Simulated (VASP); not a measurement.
**A VASP 6.6.1 single-point calculation on BeTe**

INCAR

```
NSW = 0
LREAL = .FALSE.
ISIF = 2
EDIFF = 1E-7
GGA = PE
ENCUT = 520
NELM = 120
PREC = Accurate
LCHARG = .FALSE.
LWAVE = .FALSE.
ISMEAR = -1
LASPH = .TRUE.
SIGMA = 0.02
NBANDS = 11
ISYM = 3
IBRION = -1
```

KPOINTS

```
KPOINTS created by Atomic Simulation Environment
0
Gamma
8 8 8
0 0 0
```

POSCAR

```
Be Te
 1.0000000000000000
     0.0000000000000000    2.8286236223999999    2.8286236223999999
     2.7154786775000002    0.0000000000000000    2.8286236223999999
     2.7154786775000002    2.8286236223999999    0.0000000000000000
 Be  Te
   1   1
Cartesian
  0.0000000000000000  0.0000000000000000  0.0000000000000000
  1.3577393387499999  1.4143118111999997  1.4143118111999997
```

The recommended PBE PAW datasets give the neutral cell 8 valence electrons.

Command

```
mpirun -np 1 vasp_std
```

OSZICAR

```
N       E                     dE             d eps       ncg     rms          rms(c)
DAV:   1     0.186691794533E+02    0.18669E+02   -0.32975E+03  1298   0.583E+02
DAV:   2    -0.666721678728E+01   -0.25336E+02   -0.24362E+02  1680   0.938E+01
DAV:   3    -0.774075590617E+01   -0.10735E+01   -0.10715E+01  1718   0.200E+01
DAV:   4    -0.775171105866E+01   -0.10955E-01   -0.10954E-01  1576   0.229E+00
DAV:   5    -0.775192354001E+01   -0.21248E-03   -0.21248E-03  1655   0.310E-01
```

Standard output (part)

```
POSCAR found type information on POSCAR BeTe
 POSCAR found :  2 types and       2 ions
 LDA part: xc-table for (Slater+PW92), standard interpolation
 POSCAR, INCAR and KPOINTS ok, starting setup
 WAVECAR not read
 entering main loop
|                     _     ____    _    _    _____     _                     |
|                    | |   | |_) | | |  | | | |  __    | |                    |
|                    |_|   |  _ <  | |  | | | | |_ |   |_|                    |
|                     _    | |_) | | |__| | | |__| |    _                     |
|     internal error in CHECK_FULL_KPOINTS: KPOINTS_FULL not properly         |
|     initialised                                                             |
|     If you are not a developer, you should not encounter this problem.      |
|     Please submit a bug report.                                             |
```

VASP stopped with an error.

The run took about 11 s on one core of a shared host (Intel Xeon Platinum 8488C) and held 0.16 GiB at most.
